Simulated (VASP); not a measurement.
# HfTe (Pm-3m) in VASP: further runs

One crystal, HfTe, is run at these levels: PBE; tasks: single point, relaxation of cell and atoms.

All numbers are computed with VASP 6.6.1; they aren't measurements. Logs are shortened: lines on timing, memory, paths and dates and some standing lists are left out, and cuts for length are marked.

## 1. Starting point

Symmetry: Pm-3m, No. 221, cubic system. The conventional cell has a = 3.542 Å, b = 3.542 Å, c = 3.542 Å, α = 90.00°, β = 90.00°, γ = 90.00°. Hf (site symmetry m-3m) has 8 Te at 3.07 Å as nearest neighbours. Around Te (site symmetry m-3m) lie 8 Hf at 3.07 Å.

The cell was built by a generator and needn't be a form met in nature.

## 2. Single point, PBE

File INCAR:

```
PREC     = Accurate       # precision mode
ENCUT    = 520            # plane-wave cutoff, eV
EDIFF    = 1E-7           # SCF threshold, eV
ISMEAR   = 0              # smearing method
SIGMA    = 0.1            # smearing width, eV
LREAL    = F              # projectors in reciprocal space
LASPH    = T              # aspherical terms in the spheres
NELM     = 100            # most SCF steps
ALGO     = Normal         # electronic algorithm
ISIF     = 2              # what is computed and relaxed
LWAVE    = F              # write WAVECAR
LCHARG   = F              # write CHGCAR
GGA      = PE             # functional
NBANDS   = 15             # bands
```

File KPOINTS:

```
regular mesh
0
Gamma
  16 16 16
```

File POSCAR:

```
HfTe
1.0
    3.5421458355      0.0000000000      0.0000000000
    0.0000000000      3.5421458355      0.0000000000
    0.0000000000      0.0000000000      3.5421458355
Hf Te
1 1
Direct
    0.5000000000      0.5000000000      0.5000000000
    0.0000000000      0.0000000000      0.0000000000
```

Potentials or basis: VASP PAW PBE potentials, release 64 (Hf_pv, Te).

Launch:

```console
cat potpaw_PBE.64/Hf_pv/POTCAR potpaw_PBE.64/Te/POTCAR > POTCAR
mpirun -np 1 vasp_std > vasp.out
```

OUTCAR:

```text
PREC = Accurate
   ENCUT = 520
   EDIFF = 1E-7
   ISMEAR = 0
   LREAL = F
   LASPH = T
   NELM = 100
   ISIF = 2
   GGA = PE

 ion  position               nearest neighbor table
   1  0.500  0.500  0.500-   2 3.07   2 3.07   2 3.07   2 3.07   2 3.07   2 3.07   2 3.07   2 3.07

   2  0.000  0.000  0.000-   1 3.07   1 3.07   1 3.07   1 3.07   1 3.07   1 3.07   1 3.07   1 3.07

  LATTYP: Found a simple cubic cell.
 ALAT       =     3.5421458355

  Lattice vectors:

 A1 = (   3.5421458355,   0.0000000000,   0.0000000000)
 A2 = (   0.0000000000,   3.5421458355,   0.0000000000)
 A3 = (   0.0000000000,   0.0000000000,   3.5421458355)

Analysis of symmetry for initial positions (statically):
=====================================================================
 Subroutine PRICEL returns:
 Original cell was already a primitive cell.

 Routine SETGRP: Setting up the symmetry group for a
 simple cubic supercell.

 Subroutine GETGRP returns: Found 48 space group operations
 (whereof 48 operations were pure point group operations)
 out of a pool of 48 trial point group operations.

The static configuration has the point symmetry O_h .

Analysis of symmetry for dynamics (positions and initial velocities):
=====================================================================
 Subroutine PRICEL returns:
 Original cell was already a primitive cell.

 Routine SETGRP: Setting up the symmetry group for a
 simple cubic supercell.

 Subroutine GETGRP returns: Found 48 space group operations
 (whereof 48 operations were pure point group operations)
 out of a pool of 48 trial point group operations.

The dynamic configuration has the point symmetry O_h .

 Subroutine INISYM returns: Found 48 space group operations
 (whereof 48 operations are pure point group operations),
 and found     1 'primitive' translations

----------------------------------------------------------------------------------------

                                     Primitive cell

  volume of cell :      44.4426

  direct lattice vectors                    reciprocal lattice vectors
     3.542145835  0.000000000  0.000000000     0.282314745  0.000000000  0.000000000
     0.000000000  3.542145835  0.000000000     0.000000000  0.282314745  0.000000000
     0.000000000  0.000000000  3.542145835     0.000000000  0.000000000  0.282314745

  length of vectors
     3.542145835  3.542145835  3.542145835     0.282314745  0.282314745  0.282314745

  position of ions in fractional coordinates (direct lattice)
     0.500000000  0.500000000  0.500000000
     0.000000000  0.000000000  0.000000000

  ion indices of the primitive-cell ions
   primitive index   ion index
                 1           1
                 2           2

----------------------------------------------------------------------------------------

 KPOINTS: regular mesh

Automatic generation of k-mesh.
 Grid dimensions read from file:
 generate k-points for:   16   16   16

 Generating k-lattice:

  Cartesian coordinates                     Fractional coordinates (reciprocal lattice)
     0.017644672  0.000000000  0.000000000     0.062500000  0.000000000  0.000000000
     0.000000000  0.017644672  0.000000000     0.000000000  0.062500000  0.000000000
     0.000000000  0.000000000  0.017644672     0.000000000  0.000000000  0.062500000

  Length of vectors
     0.017644672  0.017644672  0.017644672

  Shift w.r.t. Gamma in fractional coordinates (k-lattice)
     0.000000000  0.000000000  0.000000000

 Subroutine IBZKPT returns following result:
 ===========================================

 Found    165 irreducible k-points:

 Following reciprocal coordinates:
            Coordinates               Weight
  0.000000  0.000000  0.000000      1.000000
  0.062500  0.000000  0.000000      6.000000
  0.125000  0.000000  0.000000      6.000000
  0.187500  0.000000  0.000000      6.000000
  0.250000  0.000000  0.000000      6.000000
  0.312500  0.000000  0.000000      6.000000
[... 16 lines left out ...]
  0.437500  0.125000  0.000000     24.000000
  0.500000  0.125000  0.000000     12.000000
 [... further k-points ...]
   k-points           NKPTS =    165   k-points in BZ     NKDIM =    165   number of bands    NBANDS=     15
   number of dos      NEDOS =    301   number of ions     NIONS =      2
   total plane-waves  NPLWV =  21952
   dimension x,y,z NGX =    28 NGY =   28 NGZ =   28
   dimension x,y,z NGXF=    56 NGYF=   56 NGZF=   56
   ions per type =               1   1
   NGX,Y,Z   is equivalent  to a cutoff of  13.14, 13.14, 13.14 a.u.
   NGXF,Y,Z  is equivalent  to a cutoff of  26.28, 26.28, 26.28 a.u.
 SYSTEM =  unknown system
   PREC   = accura    normal or accurate (medium, high low for compatibility)
   ISTART =      0    job   : 0-new  1-cont  2-samecut
   ICHARG =      2    charge: 1-file 2-atom 10-const
   ISPIN  =      1    spin polarized calculation?
   LNONCOLLINEAR =      F non collinear calculations
   LSORBIT =      F    spin-orbit coupling
   LASPH  =      T    aspherical Exc in radial PAW
   ENCUT  =  520.0 eV  38.22 Ry    6.18 a.u.   6.59  6.59  6.59*2*pi/ulx,y,z
   NELM   =    100;   NELMIN=  2; NELMDL= -5     # of ELM steps
   EDIFF  = 0.1E-06   stopping-criterion for ELM
   LREAL  =      F    real-space projection
   EDIFFG = 0.1E-05   stopping-criterion for IOM
   NSW    =      0    number of steps for IOM
   IBRION =     -1    ionic relax: 0-MD 1-quasi-New 2-CG
   NFREE  =      0    steps in history (QN), initial steepest desc. (CG)
   ISIF   =      2    stress and relaxation
   ISYM   =      2    0-nonsym 1-usesym 2-fastsym
   POTIM  = 0.5000    time-step for ionic-motion
   TEBEG  =    0.0;   TEEND  =   0.0 temperature during run
   PSTRESS=    0.0 pullay stress
   NELECT =      16.0000    total number of electrons
   NUPDOWN=      -1.0000    fix difference up-down
   EMIN   =  10.00;   EMAX   =-10.00  energy-range for DOS
   EFERMI =   0.00;   METHOD = LEGACY
   ISMEAR =     0;   SIGMA  =   0.10  broadening in eV -4-tet -1-fermi 0-gaus
   EFERMI_NEDOS =   21; number of points for ismear=-14 and -15
   IALGO  =     38    algorithm
   IMIX   =      4    mixing-type and parameters
     AMIX     =   0.40;   BMIX     =  1.00
     AMIX_MAG =   1.60;   BMIX_MAG =  1.00
  volume/ion in A,a.u.               =      22.22       149.96
  Fermi-wavevector in a.u.,A,eV,Ry     =   1.164613  2.200800 18.453908  1.356324
  Thomas-Fermi vector in A             =   2.301149
   LORBIT       =      0    0 simple, 1 ext, 2 COOP (PROOUT), +10 PAW based schemes
   GGA     = PE    functional components
   LHFCALC =     F    Hartree Fock is set to
   AEXX    =    0.0000 exact exchange contribution
   IVDW    =     0    specifies the selected vdW correction
   LEPSILON=     F    determine dielectric tensor
   LRPA    =     F    only Hartree local field effects (RPA)
 non-spin polarized calculation
 Gauss-broadening in eV      SIGMA  =   0.10
  energy-cutoff  :      520.00
  volume of cell :       44.44
 maximum number of plane-waves:      1222
 NGX is ok and might be reduce to    28
   NGX = 13   NGY = 13   NGZ = 13

 number of electron      16.0000003 magnetization

 Free energy of the ion-electron system (eV)
  ---------------------------------------------------
  ext. energy  EPLUGINS =         0.00000000
  ---------------------------------------------------
  free energy    TOTEN  =       -14.12949457 eV

  energy without entropy =      -14.12687776  energy(sigma->0) =      -14.12818617

 E-fermi :   8.6944     XC(G=0): -11.2553

 val. band max:        8.6935194975   @ k =   0.1875   0.0625   0.0000
 cond. band min:       8.6978674784   @ k =   0.1250   0.1250   0.0625
 fundamental gap:      0.0043479809
 Fermi energy:         8.6943552213

 k-point     1 :       0.0000    0.0000    0.0000
  band No.  band energies     occupation
      1     -22.6260      2.00000
      2     -22.6260      2.00000
      3     -22.6260      2.00000
      4      -5.4133      2.00000
      5       6.7199      2.00000
      6       6.7199      2.00000
      7       7.2223      2.00000
      8       7.2223      2.00000
      9       7.2223      2.00000
     10      10.2320      0.00000
     11      11.0518      0.00000
     12      11.0518      0.00000
     13      11.0518      0.00000
     14      17.1822      0.00000
     15      17.1822      0.00000

 k-point     2 :       0.0625    0.0000    0.0000
  band No.  band energies     occupation
      1     -22.6321      2.00000
      2     -22.6254      2.00000
      3     -22.6254      2.00000
      4      -5.3688      2.00000
      5       6.1395      2.00000
      6       6.7464      2.00000
      7       7.1752      2.00000
      8       7.1752      2.00000
      9       7.5371      2.00000
     10      10.5779      0.00000
     11      11.0604      0.00000
     12      11.1233      0.00000
     13      11.1233      0.00000
     14      16.8816      0.00000
     15      17.2897      0.00000

 k-point     3 :       0.1250    0.0000    0.0000
  band No.  band energies     occupation
      1     -22.6493      2.00000
      2     -22.6237      2.00000
      3     -22.6237      2.00000
      4      -5.2375      2.00000
      5       5.1822      2.00000
      6       6.8242      2.00000
      7       7.0471      2.00000
      8       7.0471      2.00000
      9       7.9439      2.00000
     10      11.0852      0.00000
     11      11.3295      0.00000
     12      11.3295      0.00000
     13      11.3498      0.00000
     14      16.2057      0.00000
     15      17.6276      0.00000

 k-point     4 :       0.1875    0.0000    0.0000
  band No.  band energies     occupation
      1     -22.6749      2.00000
      2     -22.6212      2.00000
      3     -22.6212      2.00000
      4      -5.0268      2.00000
      5       4.1597      2.00000
      6       6.8690      2.00000
      7       6.8690      2.00000
      8       6.9474      2.00000
      9       8.4429      1.99962
     10      11.1228      0.00000
     11      11.6519      0.00000
     12      11.6519      0.00000
     13      12.1853      0.00000
     14      15.4285      0.00000
     15      18.2267      0.00000
[... 307 lines left out ...]
 k-point    22 :       0.3750    0.1250    0.0000
  band No.  band energies     occupation
      1     -22.7563      2.00000
      2     -22.6346      2.00000
      3     -22.6107      2.00000
      4      -4.0175      2.00000
      5       1.7458      2.00000
      6       5.6303      2.00000
      7       6.5125      2.00000
      8       7.6752      2.00000
      9      10.7470      0.00000
     10      10.8549      0.00000
     11      11.8428      0.00000
     12      13.1511      0.00000
     13      13.9146      0.00000
     14      14.8068      0.00000
     15      15.4663      0.00000

 k-point    23 :       0.4375    0.1250    0.0000
  band No.  band energies     occupation
      1     -22.7729      2.00000
      2     -22.6327      2.00000
      3     -22.6091      2.00000
      4      -3.7901      2.00000
      5       1.2745      2.00000
      6       5.6625      2.00000
      7       6.4419      2.00000
      8       7.6878      2.00000
      9      10.8199      0.00000
     10      11.6379      0.00000
     11      12.1965      0.00000
     12      13.3497      0.00000
     13      13.6193      0.00000
     14      14.0252      0.00000
     15      15.3606      0.00000

 k-point    24 :       0.5000    0.1250    0.0000
  band No.  band energies     occupation
      1     -22.7787      2.00000
      2     -22.6321      2.00000
      3     -22.6085      2.00000
      4      -3.7021      2.00000
      5       1.1048      2.00000
      6       5.6723      2.00000
      7       6.4172      2.00000
      8       7.6932      2.00000
      9      10.8488      0.00000
     10      12.1733      0.00000
     11      12.3027      0.00000
     12      13.3933      0.00000
     13      13.4263      0.00000
     14      13.6268      0.00000
     15      15.3214      0.00000

 [... further k-points ...]
[... 5 lines left out ...]
  --------------------------------------------------------------------------------------
  -------------------------------------------------------------------------------------
  Total       -0.1112175     -0.1112175     -0.1112175     -0.0000000      0.0000000     -0.0000000
  in kB       -4.0094454     -4.0094454     -4.0094454     -0.0000000      0.0000000     -0.0000000
  external PRESSURE =      -4.0094454 kB  Pullay stress =       0.0000000 kB

 VOLUME and BASIS-vectors are now :
 -----------------------------------------------------------------------------
  energy-cutoff  :      520.00
  volume of cell :       44.44
      direct lattice vectors                 reciprocal lattice vectors
     3.542145835  0.000000000  0.000000000     0.282314745  0.000000000  0.000000000
     0.000000000  3.542145835  0.000000000     0.000000000  0.282314745  0.000000000
     0.000000000  0.000000000  3.542145835     0.000000000  0.000000000  0.282314745

 POSITION                                       TOTAL-FORCE (eV/Angst)
 -----------------------------------------------------------------------------------
      1.77107      1.77107      1.77107         0.000000      0.000000      0.000000
      0.00000      0.00000      0.00000         0.000000      0.000000      0.000000
 -----------------------------------------------------------------------------------
    total drift:                                0.000000      0.000000      0.000000

  FREE ENERGIE OF THE ION-ELECTRON SYSTEM (eV)
  ---------------------------------------------------
  free  energy   TOTEN  =       -14.1294945724 eV

  energy  without entropy=      -14.1268777625  energy(sigma->0) =      -14.12818617
```

Run time: 59 s. Hardware: 1 thread of Intel Xeon 6975P-C (Granite Rapids), shared host; peak memory 0.24 GiB.

What came out:

| Item | Value |
| --- | --- |
| Free energy | -14.1295 eV |
| Pressure | -0.4 GPa |
| Band gap on the k mesh | none (metal or under the smearing width) |

Levels at points of the mesh, in eV from the Fermi level:
```csv
k point,band 5,band 6,band 7,band 8,band 9,band 10,band 11,band 12
"(0.00, 0.00, 0.00)",-1.97,-1.97,-1.47,-1.47,-1.47,1.54,2.36,2.36
"(0.50, 0.00, 0.00)",-7.82,-2.46,-2.46,-1.09,2.60,3.55,4.35,4.56
"(0.50, 0.50, 0.00)",-5.41,-5.41,-2.71,0.15,0.62,0.62,1.83,4.07
"(0.50, 0.50, 0.50)",-5.99,-5.99,-5.99,1.70,1.70,1.70,4.22,4.22
```

[end of part 1 of 2]
